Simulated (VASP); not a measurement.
# GaNi3 (Pm-3m) in VASP: single point with r2SCAN

Aim: the single point of GaNi3 with r2SCAN.

Everything below comes from runs of VASP 6.6.1. Logs are shortened: lines on timing, memory, paths and dates and some standing lists are left out, and cuts for length are marked.

## 1. The cell of the first run

It takes space group Pm-3m (No. 221, cubic). The conventional cell has a = 3.564 Å, b = 3.564 Å, c = 3.564 Å, α = 90.00°, β = 90.00°, γ = 90.00°. Ni (site symmetry 4/mmm) has 8 Ni at 2.52 Å and 4 Ga at 2.52 Å within 3.3 Å. Within 3.3 Å of Ga (site symmetry m-3m) lie 12 Ni at 2.52 Å.

## 2. Single point, r2SCAN

Contents of POSCAR:

```
GaNi3
1.0
    3.5641972100      0.0000000000      0.0000000000
    0.0000000000      3.5641972100      0.0000000000
    0.0000000000      0.0000000000      3.5641972100
Ni Ga
3 1
Direct
    0.0000000000      0.5000000000      0.5000000000
    0.5000000000      0.0000000000      0.5000000000
    0.5000000000      0.5000000000      0.0000000000
    0.0000000000      0.0000000000      0.0000000000
```

Contents of INCAR.step1:

```
SYSTEM = GaNi3
ALGO     = Normal         ! electronic algorithm
EDIFF    = 1E-5           ! SCF threshold, eV
ENCUT    = 660            ! plane-wave cutoff, eV
GGA      = PE             ! functional
GGA_COMPAT= .FALSE.      
ISMEAR   = 0              ! smearing method
LASPH    = .TRUE.         ! aspherical terms in the spheres
LCHARG   = .FALSE.        ! write CHGCAR
LREAL    = .FALSE.        ! projectors in reciprocal space
LWAVE    = .TRUE.         ! write WAVECAR
NBANDS   = 30             ! bands
NELM     = 120            ! most SCF steps
PREC     = Accurate       ! precision mode
SIGMA    = 0.172          ! smearing width, eV
```

Contents of INCAR.step2:

```
SYSTEM = GaNi3
ALGO     = Normal         ! electronic algorithm
EDIFF    = 1E-6           ! SCF threshold, eV
ENCUT    = 660            ! plane-wave cutoff, eV
GGA_COMPAT= .FALSE.      
ISIF     = 2              ! what is computed and relaxed
ISMEAR   = 0              ! smearing method
ISTART   = 1            
LASPH    = .TRUE.         ! aspherical terms in the spheres
LCHARG   = .TRUE.         ! write CHGCAR
LELF     = .TRUE.         ! ELF
LMIXTAU  = .TRUE.       
LREAL    = .FALSE.        ! projectors in reciprocal space
LVHAR    = .TRUE.       
LWAVE    = .FALSE.        ! write WAVECAR
METAGGA  = R2SCAN         ! meta-GGA
NBANDS   = 30             ! bands
NELM     = 120            ! most SCF steps
PREC     = Accurate       ! precision mode
SIGMA    = 0.172          ! smearing width, eV
```

Contents of KPOINTS:

```
k-points
0
G
  9 9 9
  0 0 0
```

Potentials or basis: VASP PAW PBE potentials, release 64 (Ni, Ga_d).

Run with:

```bash
> cat potpaw_PBE.64/Ni/POTCAR potpaw_PBE.64/Ga_d/POTCAR > POTCAR
> cp INCAR.step1 INCAR
> mpirun -np 1 vasp_std > vasp.out
> cp INCAR.step2 INCAR
> mpirun -np 1 vasp_std > vasp.out
```

OUTCAR:

```text
SYSTEM = GaNi3
   EDIFF = 1E-6
   ENCUT = 660
   ISIF = 2
   ISMEAR = 0
   ISTART = 1
   LASPH = .TRUE.
   LREAL = .FALSE.
   METAGGA = R2SCAN
   NELM = 120
   PREC = Accurate

 ion  position               nearest neighbor table
   1  0.000  0.500  0.500-   2 2.52   3 2.52   4 2.52   3 2.52   4 2.52   2 2.52   4 2.52   4 2.52
                             2 2.52   3 2.52   3 2.52   2 2.52
   2  0.500  0.000  0.500-   1 2.52   3 2.52   4 2.52   3 2.52   4 2.52   1 2.52   3 2.52   3 2.52
                             1 2.52   4 2.52   4 2.52   1 2.52
   3  0.500  0.500  0.000-   1 2.52   2 2.52   4 2.52   1 2.52   2 2.52   2 2.52   4 2.52   2 2.52
                             1 2.52   4 2.52   1 2.52   4 2.52
   4  0.000  0.000  0.000-   1 2.52   2 2.52   3 2.52   1 2.52   2 2.52   1 2.52   3 2.52   1 2.52
                             2 2.52   3 2.52   2 2.52   3 2.52

  LATTYP: Found a simple cubic cell.
 ALAT       =     3.5641972100

  Lattice vectors:

 A1 = (   3.5641972100,   0.0000000000,   0.0000000000)
 A2 = (   0.0000000000,   3.5641972100,   0.0000000000)
 A3 = (   0.0000000000,   0.0000000000,   3.5641972100)

Analysis of symmetry for initial positions (statically):
=====================================================================
 Subroutine PRICEL returns:
 Original cell was already a primitive cell.

 Routine SETGRP: Setting up the symmetry group for a
 simple cubic supercell.

 Subroutine GETGRP returns: Found 48 space group operations
 (whereof 48 operations were pure point group operations)
 out of a pool of 48 trial point group operations.

The static configuration has the point symmetry O_h .

Analysis of symmetry for dynamics (positions and initial velocities):
=====================================================================
 Subroutine PRICEL returns:
 Original cell was already a primitive cell.

 Routine SETGRP: Setting up the symmetry group for a
 simple cubic supercell.

 Subroutine GETGRP returns: Found 48 space group operations
 (whereof 48 operations were pure point group operations)
 out of a pool of 48 trial point group operations.

The dynamic configuration has the point symmetry O_h .

 Subroutine INISYM returns: Found 48 space group operations
 (whereof 48 operations are pure point group operations),
 and found     1 'primitive' translations

----------------------------------------------------------------------------------------

                                     Primitive cell

  volume of cell :      45.2778

  direct lattice vectors                    reciprocal lattice vectors
     3.564197210  0.000000000  0.000000000     0.280568089  0.000000000  0.000000000
     0.000000000  3.564197210  0.000000000     0.000000000  0.280568089  0.000000000
     0.000000000  0.000000000  3.564197210     0.000000000  0.000000000  0.280568089

  length of vectors
     3.564197210  3.564197210  3.564197210     0.280568089  0.280568089  0.280568089

  position of ions in fractional coordinates (direct lattice)
     0.000000000  0.500000000  0.500000000
     0.500000000  0.000000000  0.500000000
     0.500000000  0.500000000  0.000000000
     0.000000000  0.000000000  0.000000000

  ion indices of the primitive-cell ions
   primitive index   ion index
                 1           1
                 2           2
                 3           3
                 4           4

----------------------------------------------------------------------------------------

 KPOINTS: k-points

Automatic generation of k-mesh.
 Grid dimensions read from file:
 generate k-points for:    9    9    9

 Generating k-lattice:

  Cartesian coordinates                     Fractional coordinates (reciprocal lattice)
     0.031174232  0.000000000  0.000000000     0.111111111  0.000000000  0.000000000
     0.000000000  0.031174232  0.000000000     0.000000000  0.111111111  0.000000000
     0.000000000  0.000000000  0.031174232     0.000000000  0.000000000  0.111111111

  Length of vectors
     0.031174232  0.031174232  0.031174232

  Shift w.r.t. Gamma in fractional coordinates (k-lattice)
     0.000000000  0.000000000  0.000000000

 Subroutine IBZKPT returns following result:
 ===========================================

 Found     35 irreducible k-points:

 Following reciprocal coordinates:
            Coordinates               Weight
  0.000000  0.000000  0.000000      1.000000
  0.111111  0.000000  0.000000      6.000000
  0.222222  0.000000  0.000000      6.000000
  0.333333  0.000000  0.000000      6.000000
  0.444444  0.000000  0.000000      6.000000
  0.111111  0.111111  0.000000     12.000000
[... 16 lines left out ...]
  0.333333  0.333333  0.111111     24.000000
  0.444444  0.333333  0.111111     48.000000
 [... further k-points ...]
   k-points           NKPTS =     35   k-points in BZ     NKDIM =     35   number of bands    NBANDS=     30
   number of dos      NEDOS =    301   number of ions     NIONS =      4
   total plane-waves  NPLWV =  27000
   dimension x,y,z NGX =    30 NGY =   30 NGZ =   30
   dimension x,y,z NGXF=    60 NGYF=   60 NGZF=   60
   ions per type =               3   1
   NGX,Y,Z   is equivalent  to a cutoff of  13.99, 13.99, 13.99 a.u.
   NGXF,Y,Z  is equivalent  to a cutoff of  27.99, 27.99, 27.99 a.u.
 SYSTEM =  GaNi3
   PREC   = accura    normal or accurate (medium, high low for compatibility)
   ISTART =      1    job   : 0-new  1-cont  2-samecut
   ICHARG =      0    charge: 1-file 2-atom 10-const
   ISPIN  =      1    spin polarized calculation?
   LNONCOLLINEAR =      F non collinear calculations
   LSORBIT =      F    spin-orbit coupling
   LASPH  =      T    aspherical Exc in radial PAW
   ENCUT  =  660.0 eV  48.51 Ry    6.96 a.u.   7.47  7.47  7.47*2*pi/ulx,y,z
   NELM   =    120;   NELMIN=  2; NELMDL=  0     # of ELM steps
   EDIFF  = 0.1E-05   stopping-criterion for ELM
   LREAL  =      F    real-space projection
   EDIFFG = 0.1E-04   stopping-criterion for IOM
   NSW    =      0    number of steps for IOM
   IBRION =     -1    ionic relax: 0-MD 1-quasi-New 2-CG
   NFREE  =      0    steps in history (QN), initial steepest desc. (CG)
   ISIF   =      2    stress and relaxation
   ISYM   =      2    0-nonsym 1-usesym 2-fastsym
   POTIM  = 0.5000    time-step for ionic-motion
   TEBEG  =    0.0;   TEEND  =   0.0 temperature during run
   PSTRESS=    0.0 pullay stress
   NELECT =      43.0000    total number of electrons
   NUPDOWN=      -1.0000    fix difference up-down
   EMIN   =  10.00;   EMAX   =-10.00  energy-range for DOS
   EFERMI =   0.00;   METHOD = LEGACY
   ISMEAR =     0;   SIGMA  =   0.17  broadening in eV -4-tet -1-fermi 0-gaus
   EFERMI_NEDOS =   21; number of points for ismear=-14 and -15
   IALGO  =     38    algorithm
   IMIX   =      4    mixing-type and parameters
     AMIX     =   0.40;   BMIX     =  1.00
     AMIX_MAG =   1.60;   BMIX_MAG =  1.00
  volume/ion in A,a.u.               =      11.32        76.39
  Fermi-wavevector in a.u.,A,eV,Ry     =   1.609172  3.040895 35.231416  2.589436
  Thomas-Fermi vector in A             =   2.704925
   LORBIT       =      0    0 simple, 1 ext, 2 COOP (PROOUT), +10 PAW based schemes
   METAGGA = R2SCAN    functional components
   LHFCALC =     F    Hartree Fock is set to
   AEXX    =    0.0000 exact exchange contribution
   IVDW    =     0    specifies the selected vdW correction
   LEPSILON=     F    determine dielectric tensor
   LRPA    =     F    only Hartree local field effects (RPA)
 non-spin polarized calculation
 Gauss-broadening in eV      SIGMA  =   0.17
  energy-cutoff  :      660.00
  volume of cell :       45.28
 maximum number of plane-waves:      1771
 NGX is ok and might be reduce to    30
   NGX = 15   NGY = 15   NGZ = 15

 number of electron      43.0000022 magnetization

 Free energy of the ion-electron system (eV)
  ---------------------------------------------------
  ext. energy  EPLUGINS =         0.00000000
  ---------------------------------------------------
  free energy    TOTEN  =       -48.37895871 eV

  energy without entropy =      -48.30492637  energy(sigma->0) =      -48.34194254

 E-fermi :   8.9527     XC(G=0): -14.4704

 val. band max:        8.9471079758   @ k =   0.3333   0.3333   0.3333
 cond. band min:       8.9536963659   @ k =   0.2222   0.2222   0.1111
 fundamental gap:      0.0065883902
 Fermi energy:         8.9527313948

 k-point     1 :       0.0000    0.0000    0.0000
  band No.  band energies     occupation
      1      -6.0280      2.00000
      2      -6.0280      2.00000
      3      -5.9625      2.00000
      4      -5.9625      2.00000
      5      -5.9625      2.00000
      6      -2.1320      2.00000
[... 22 lines left out ...]
     29      21.5124      0.00000
     30      21.5124      0.00000

 k-point     2 :       0.1111    0.0000    0.0000
  band No.  band energies     occupation
      1      -6.0252      2.00000
      2      -6.0171      2.00000
      3      -5.9623      2.00000
      4      -5.9623      2.00000
      5      -5.9617      2.00000
      6      -1.9769      2.00000
[... 22 lines left out ...]
     29      21.0231      0.00000
     30      21.0231      0.00000

 k-point     3 :       0.2222    0.0000    0.0000
  band No.  band energies     occupation
      1      -6.0183      2.00000
      2      -5.9899      2.00000
      3      -5.9618      2.00000
      4      -5.9618      2.00000
      5      -5.9594      2.00000
      6      -1.5177      2.00000
[... 22 lines left out ...]
     29      19.4742      0.00000
     30      20.1897      0.00000

 k-point     4 :       0.3333    0.0000    0.0000
  band No.  band energies     occupation
      1      -6.0105      2.00000
      2      -5.9612      2.00000
      3      -5.9612      2.00000
      4      -5.9595      2.00000
      5      -5.9569      2.00000
      6      -0.7851      2.00000
[... 616 lines left out ...]
     29      20.8951      0.00000
     30      21.2168      0.00000

 k-point    23 :       0.3333    0.3333    0.1111
  band No.  band energies     occupation
      1      -5.9945      2.00000
      2      -5.9686      2.00000
      3      -5.9649      2.00000
      4      -5.9608      2.00000
      5      -5.9126      2.00000
      6       0.5490      2.00000
[... 22 lines left out ...]
     29      21.9086      0.00000
     30      22.3710      0.00000

 k-point    24 :       0.4444    0.3333    0.1111
  band No.  band energies     occupation
      1      -6.0027      2.00000
      2      -5.9660      2.00000
      3      -5.9647      2.00000
      4      -5.9603      2.00000
      5      -5.8957      2.00000
      6       1.2296      2.00000
[... 22 lines left out ...]
     29      20.5944      0.00000
     30      21.7427      0.00000

 [... further k-points ...]

------------------------ aborting loop because EDIFF is reached ----------------------------------------

  FORCE on cell =-STRESS in cart. coord.  units (eV):
  Direction    XX          YY          ZZ          XY          YZ          ZX
  --------------------------------------------------------------------------------------
  -------------------------------------------------------------------------------------
  Total       -1.2631889     -1.2631889     -1.2631889     -0.0000000     -0.0000000      0.0000000
  in kB      -44.6985771    -44.6985771    -44.6985771     -0.0000000     -0.0000000      0.0000000
  external PRESSURE =     -44.6985771 kB  Pullay stress =       0.0000000 kB

 VOLUME and BASIS-vectors are now :
 -----------------------------------------------------------------------------
  energy-cutoff  :      660.00
  volume of cell :       45.28
      direct lattice vectors                 reciprocal lattice vectors
     3.564197210  0.000000000  0.000000000     0.280568089  0.000000000  0.000000000
     0.000000000  3.564197210  0.000000000     0.000000000  0.280568089  0.000000000
     0.000000000  0.000000000  3.564197210     0.000000000  0.000000000  0.280568089

 POSITION                                       TOTAL-FORCE (eV/Angst)
 -----------------------------------------------------------------------------------
      0.00000      1.78210      1.78210         0.000000      0.000000      0.000000
      1.78210      0.00000      1.78210         0.000000      0.000000      0.000000
      1.78210      1.78210      0.00000         0.000000      0.000000      0.000000
      0.00000      0.00000      0.00000         0.000000      0.000000      0.000000
 -----------------------------------------------------------------------------------
    total drift:                                0.000000      0.000000     -0.000000

  FREE ENERGIE OF THE ION-ELECTRON SYSTEM (eV)
  ---------------------------------------------------
  free  energy   TOTEN  =       -48.3789587102 eV

  energy  without entropy=      -48.3049263690  energy(sigma->0) =      -48.34194254
```

Run time: 5.3 min. Hardware: 1 thread of Intel Xeon (Emerald Rapids), shared host; peak memory 0.21 GiB.

What came out:

```
Free energy            : -48.3790 eV
Pressure               : -4.5 GPa
Band gap on the k mesh : zero (an odd number of electrons rules out a gap without spin polarisation)
```

Caveat: the cell stands under tension; the PAW data sets were made with another functional, which shifts forces and pressure a little. Spin polarisation is off, so any magnetic state and its effect on volume and gap are missing.
